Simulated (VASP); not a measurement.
# MgGeAs2 (P3m1) in VASP: a series of runs

Aim: see how the results for MgGeAs2 move with the level of theory and the settings. Levels: r2SCAN, PBE. Tasks: single point.

Everything below comes from runs of VASP 6.6.1. Logs are shortened: lines on timing, memory, paths and dates and some standing lists are left out, and cuts for length are marked.

## 1. The cell of the first run

Symmetry: P3m1, No. 156, trigonal system. The conventional cell has a = 4.268 Å, b = 4.268 Å, c = 6.720 Å, α = 90.00°, β = 90.00°, γ = 120.00°. Mg (site symmetry 3m) has 4 As at 2.54 to 2.73 Å within 3.4 Å. Within 3.1 Å of Ge (site symmetry 3m) lie 4 As at 2.36 to 2.66 Å. As (site symmetry 3m) has 3 Ge at 2.66 Å and 1 Mg at 2.73 Å within 3.5 Å. Within 3.1 Å of As (site symmetry 3m) lie 1 Ge at 2.36 Å and 3 Mg at 2.54 Å.

## 2. Single point, r2SCAN (epitaxial xy strain +3.4%)

Input file POSCAR:

```
MgGeAs2
1.0
    4.2683878958      0.0000000000      0.0000000000
   -2.1341939479      3.6965323510      0.0000000000
    0.0000000000      0.0000000000      6.7200599941
Mg Ge As
1 1 2
Direct
    0.3333333333      0.6666666667     -0.0292903769
    0.6666666667      0.3333333333      0.5255803308
    0.3333333333      0.6666666667      0.3773113170
    0.6666666667      0.3333333333      0.8763987291
```

Input file INCAR.step1:

```
SYSTEM = MgGeAs2
PREC     = Accurate       ! precision mode
ENCUT    = 520            ! plane-wave cutoff, eV
ISMEAR   = -1             ! smearing method
SIGMA    = 0.02           ! smearing width, eV
LREAL    = .False.        ! projectors in reciprocal space
LASPH    = .True.         ! aspherical terms in the spheres
NELM     = 100            ! most SCF steps
NBANDS   = 21             ! bands
GGA      = PE             ! functional
ALGO     = Normal         ! electronic algorithm
EDIFF    = 1E-4           ! SCF threshold, eV
LWAVE    = .True.         ! write WAVECAR
LCHARG   = .False.        ! write CHGCAR
```

Input file INCAR.step2:

```
SYSTEM = MgGeAs2
PREC     = Accurate       ! precision mode
ENCUT    = 520            ! plane-wave cutoff, eV
EDIFF    = 1E-6           ! SCF threshold, eV
ISMEAR   = -1             ! smearing method
SIGMA    = 0.02           ! smearing width, eV
LREAL    = .False.        ! projectors in reciprocal space
LASPH    = .True.         ! aspherical terms in the spheres
NELM     = 100            ! most SCF steps
ALGO     = Normal         ! electronic algorithm
ISIF     = 2              ! what is computed and relaxed
LWAVE    = .False.        ! write WAVECAR
LCHARG   = .False.        ! write CHGCAR
METAGGA  = R2SCAN         ! meta-GGA
LMIXTAU  = .True.       
NBANDS   = 21             ! bands
ISTART   = 1
```

Input file KPOINTS:

```
regular mesh
0
Gamma
  12 12 4
  0 0 0
```

Potentials or basis: VASP PAW PBE potentials, release 64 (Mg, Ge_d, As).

Command:

```console
$ cat potpaw_PBE.64/Mg/POTCAR potpaw_PBE.64/Ge_d/POTCAR potpaw_PBE.64/As/POTCAR > POTCAR
$ cp INCAR.step1 INCAR
$ mpirun -np 1 vasp_std > vasp.out
$ cp INCAR.step2 INCAR
$ mpirun -np 1 vasp_std > vasp.out
```

OUTCAR:

```text
SYSTEM = MgGeAs2
   PREC = Accurate
   ENCUT = 520
   EDIFF = 1E-6
   ISMEAR = -1
   LREAL = .False.
   LASPH = .True.
   NELM = 100
   ISIF = 2
   METAGGA = R2SCAN
   ISTART = 1

 ion  position               nearest neighbor table
   1  0.333  0.667  0.971-   4 2.54   4 2.54   4 2.54   3 2.73
   2  0.667  0.333  0.526-   4 2.36   3 2.66   3 2.66   3 2.66
   3  0.333  0.667  0.377-   2 2.66   2 2.66   2 2.66   1 2.73
   4  0.667  0.333  0.876-   2 2.36   1 2.54   1 2.54   1 2.54

  LATTYP: Found a hexagonal cell.
 ALAT       =     4.2683878958
 C/A-ratio  =     1.5743789361

  Lattice vectors:

 A1 = (   4.2683878958,   0.0000000000,   0.0000000000)
 A2 = (  -2.1341939479,   3.6965323510,   0.0000000000)
 A3 = (   0.0000000000,   0.0000000000,   6.7200599941)

Analysis of symmetry for initial positions (statically):
=====================================================================
 Subroutine PRICEL returns:
 Original cell was already a primitive cell.

 Routine SETGRP: Setting up the symmetry group for a
 hexagonal supercell.

 Subroutine GETGRP returns: Found  6 space group operations
 (whereof  6 operations were pure point group operations)
 out of a pool of 24 trial point group operations.

The static configuration has the point symmetry C_3v.

Analysis of symmetry for dynamics (positions and initial velocities):
=====================================================================
 Subroutine PRICEL returns:
 Original cell was already a primitive cell.

 Routine SETGRP: Setting up the symmetry group for a
 hexagonal supercell.

 Subroutine GETGRP returns: Found  6 space group operations
 (whereof  6 operations were pure point group operations)
 out of a pool of 24 trial point group operations.

The dynamic configuration has the point symmetry C_3v.

 Subroutine INISYM returns: Found  6 space group operations
 (whereof  6 operations are pure point group operations),
 and found     1 'primitive' translations

----------------------------------------------------------------------------------------

                                     Primitive cell

  volume of cell :     106.0307

  direct lattice vectors                    reciprocal lattice vectors
     4.268387896  0.000000000  0.000000000     0.234280488  0.135261903  0.000000000
    -2.134193948  3.696532351  0.000000000     0.000000000  0.270523806  0.000000000
     0.000000000  0.000000000  6.720059994     0.000000000  0.000000000  0.148808195

  length of vectors
     4.268387896  4.268387896  6.720059994     0.270523806  0.270523806  0.148808195

  position of ions in fractional coordinates (direct lattice)
     0.333333333  0.666666667  0.970709623
     0.666666667  0.333333333  0.525580331
     0.333333333  0.666666667  0.377311317
     0.666666667  0.333333333  0.876398729

  ion indices of the primitive-cell ions
   primitive index   ion index
                 1           1
                 2           2
                 3           3
                 4           4

----------------------------------------------------------------------------------------

 KPOINTS: regular mesh

Automatic generation of k-mesh.
 Grid dimensions read from file:
 generate k-points for:   12   12    4

 Generating k-lattice:

  Cartesian coordinates                     Fractional coordinates (reciprocal lattice)
     0.019523374  0.011271825  0.000000000     0.083333333  0.000000000  0.000000000
     0.000000000  0.022543650  0.000000000     0.000000000  0.083333333  0.000000000
     0.000000000  0.000000000  0.037202049     0.000000000  0.000000000  0.250000000

  Length of vectors
     0.022543650  0.022543650  0.037202049

  Shift w.r.t. Gamma in fractional coordinates (k-lattice)
     0.000000000  0.000000000  0.000000000

 Subroutine IBZKPT returns following result:
 ===========================================

 Found     69 irreducible k-points:

 Following reciprocal coordinates:
            Coordinates               Weight
  0.000000  0.000000  0.000000      1.000000
  0.083333  0.000000  0.000000      6.000000
  0.166667  0.000000  0.000000      6.000000
  0.250000  0.000000  0.000000      6.000000
  0.333333  0.000000  0.000000      6.000000
  0.416667  0.000000  0.000000      6.000000
[... 16 lines left out ...]
  0.166667  0.000000  0.250000      6.000000
  0.000000  0.166667  0.250000      6.000000
 [... further k-points ...]
   k-points           NKPTS =     69   k-points in BZ     NKDIM =     69   number of bands    NBANDS=     21
   number of dos      NEDOS =    301   number of ions     NIONS =      4
   total plane-waves  NPLWV =  51200
   dimension x,y,z NGX =    32 NGY =   32 NGZ =   50
   dimension x,y,z NGXF=    64 NGYF=   64 NGZF=  100
   ions per type =               1   1   2
   NGX,Y,Z   is equivalent  to a cutoff of  12.46, 12.46, 12.37 a.u.
   NGXF,Y,Z  is equivalent  to a cutoff of  24.93, 24.93, 24.74 a.u.
 SYSTEM =  MgGeAs2
   PREC   = accura    normal or accurate (medium, high low for compatibility)
   ISTART =      1    job   : 0-new  1-cont  2-samecut
   ICHARG =      0    charge: 1-file 2-atom 10-const
   ISPIN  =      1    spin polarized calculation?
   LNONCOLLINEAR =      F non collinear calculations
   LSORBIT =      F    spin-orbit coupling
   LASPH  =      T    aspherical Exc in radial PAW
   ENCUT  =  520.0 eV  38.22 Ry    6.18 a.u.   7.94  7.94 12.49*2*pi/ulx,y,z
   NELM   =    100;   NELMIN=  2; NELMDL=  0     # of ELM steps
   EDIFF  = 0.1E-05   stopping-criterion for ELM
   LREAL  =      F    real-space projection
   EDIFFG = 0.1E-04   stopping-criterion for IOM
   NSW    =      0    number of steps for IOM
   IBRION =     -1    ionic relax: 0-MD 1-quasi-New 2-CG
   NFREE  =      0    steps in history (QN), initial steepest desc. (CG)
   ISIF   =      2    stress and relaxation
   ISYM   =      2    0-nonsym 1-usesym 2-fastsym
   POTIM  = 0.5000    time-step for ionic-motion
   TEBEG  =    0.0;   TEEND  =   0.0 temperature during run
   PSTRESS=    0.0 pullay stress
   NELECT =      26.0000    total number of electrons
   NUPDOWN=      -1.0000    fix difference up-down
   EMIN   =  10.00;   EMAX   =-10.00  energy-range for DOS
   EFERMI =   0.00;   METHOD = LEGACY
   ISMEAR =    -1;   SIGMA  =   0.02  broadening in eV -4-tet -1-fermi 0-gaus
   EFERMI_NEDOS =   21; number of points for ismear=-14 and -15
   IALGO  =     38    algorithm
   IMIX   =      4    mixing-type and parameters
     AMIX     =   0.40;   BMIX     =  1.00
     AMIX_MAG =   1.60;   BMIX_MAG =  1.00
  volume/ion in A,a.u.               =      26.51       178.88
  Fermi-wavevector in a.u.,A,eV,Ry     =   1.024681  1.936367 14.285730  1.049972
  Thomas-Fermi vector in A             =   2.158481
   LORBIT       =      0    0 simple, 1 ext, 2 COOP (PROOUT), +10 PAW based schemes
   METAGGA = R2SCAN    functional components
   LHFCALC =     F    Hartree Fock is set to
   AEXX    =    0.0000 exact exchange contribution
   IVDW    =     0    specifies the selected vdW correction
   LEPSILON=     F    determine dielectric tensor
   LRPA    =     F    only Hartree local field effects (RPA)
 non-spin polarized calculation
  energy-cutoff  :      520.00
  volume of cell :      106.03
 maximum number of plane-waves:      2904
   NGX = 15   NGY = 15   NGZ = 25

 number of electron      25.9999999 magnetization

 Free energy of the ion-electron system (eV)
  ---------------------------------------------------
  ext. energy  EPLUGINS =         0.00000000
  ---------------------------------------------------
  free energy    TOTEN  =       -48.26698997 eV

  energy without entropy =      -48.26533075  energy(sigma->0) =      -48.26616036

 E-fermi :   2.2537     XC(G=0):  -9.0717

 val. band max:        2.2492865745   @ k =   0.0000   0.0000   0.2500
 cond. band min:       2.2606712998   @ k =   0.0833   0.0000   0.0000
 fundamental gap:      0.0113847253
 Fermi energy:         2.2537162192

 k-point     1 :       0.0000    0.0000    0.0000
  band No.  band energies     occupation
      1     -23.4354      2.00000
      2     -23.4353      2.00000
      3     -23.4017      2.00000
      4     -23.3849      2.00000
      5     -23.3849      2.00000
      6     -10.4775      2.00000
[... 13 lines left out ...]
     20       9.1919      0.00000
     21       9.8527      0.00000

 k-point     2 :       0.0833    0.0000    0.0000
  band No.  band energies     occupation
      1     -23.4354      2.00000
      2     -23.4351      2.00000
      3     -23.4015      2.00000
      4     -23.3850      2.00000
      5     -23.3849      2.00000
      6     -10.4206      2.00000
[... 13 lines left out ...]
     20       9.3646      0.00000
     21       9.6297      0.00000

 k-point     3 :       0.1667    0.0000    0.0000
  band No.  band energies     occupation
      1     -23.4357      2.00000
      2     -23.4345      2.00000
      3     -23.4011      2.00000
      4     -23.3853      2.00000
      5     -23.3850      2.00000
      6     -10.2534      2.00000
[... 13 lines left out ...]
     20       9.1689      0.00000
     21       9.6367      0.00000
[... 457 lines left out ...]
 k-point    23 :       0.1667    0.0000    0.2500
  band No.  band energies     occupation
      1     -23.4357      2.00000
      2     -23.4345      2.00000
      3     -23.4011      2.00000
      4     -23.3853      2.00000
      5     -23.3850      2.00000
      6     -10.1940      2.00000
[... 13 lines left out ...]
     20       9.2454      0.00000
     21       9.4718      0.00000

 k-point    24 :       0.0000    0.1667    0.2500
  band No.  band energies     occupation
      1     -23.4357      2.00000
      2     -23.4345      2.00000
      3     -23.4011      2.00000
      4     -23.3853      2.00000
      5     -23.3850      2.00000
      6     -10.1940      2.00000
[... 13 lines left out ...]
     20       9.5922      0.00000
     21       9.8668      0.00000

 [... further k-points ...]

------------------------ aborting loop because EDIFF is reached ----------------------------------------

  FORCE on cell =-STRESS in cart. coord.  units (eV):
  Direction    XX          YY          ZZ          XY          YZ          ZX
  --------------------------------------------------------------------------------------
  -------------------------------------------------------------------------------------
  Total       -2.3396155     -2.3396155     -0.0155815      0.0000000      0.0000000      0.0000000
  in kB      -35.3527765    -35.3527765     -0.2354440      0.0000000      0.0000000      0.0000000
  external PRESSURE =     -23.6469990 kB  Pullay stress =       0.0000000 kB

 VOLUME and BASIS-vectors are now :
 -----------------------------------------------------------------------------
  energy-cutoff  :      520.00
  volume of cell :      106.03
      direct lattice vectors                 reciprocal lattice vectors
     4.268387896  0.000000000  0.000000000     0.234280488  0.135261903  0.000000000
    -2.134193948  3.696532351  0.000000000     0.000000000  0.270523806  0.000000000
     0.000000000  0.000000000  6.720059994     0.000000000  0.000000000  0.148808195

 POSITION                                       TOTAL-FORCE (eV/Angst)
 -----------------------------------------------------------------------------------
     -0.00000      2.46435      6.52323        -0.000000     -0.000000      0.013596
      2.13419      1.23218      3.53193         0.000000     -0.000000     -0.009221
     -0.00000      2.46435      2.53555         0.000000      0.000000     -0.034725
      2.13419      1.23218      5.88945        -0.000000     -0.000000      0.030350
 -----------------------------------------------------------------------------------
    total drift:                                0.000012     -0.000007      0.000643

  FREE ENERGIE OF THE ION-ELECTRON SYSTEM (eV)
  ---------------------------------------------------
  free  energy   TOTEN  =       -48.2669899668 eV

  energy  without entropy=      -48.2653307483  energy(sigma->0) =      -48.26616036
```

Run time: 3.6 min. Hardware: 1 thread of Intel Xeon 6975P-C (Granite Rapids), shared host; peak memory 0.34 GiB.

What came out:

* Free energy: -48.2670 eV
* Pressure: -2.4 GPa
* Largest force: 0.035 eV/Å
* Band gap on the k mesh: zero (bands 13 and 14 overlap by 0.22 eV)

Forces in eV/Å, atoms in the order of the input:
```
Mg   0.000  0.000  0.014
Ge   0.000  0.000 -0.009
As   0.000  0.000 -0.035
As   0.000  0.000  0.030
```

Caveat: the cell differs from its parent crystal (epitaxial xy strain +3.4%); the PAW data sets were made with another functional, which shifts forces and pressure a little.

(Part 1 of 2 ends here.)
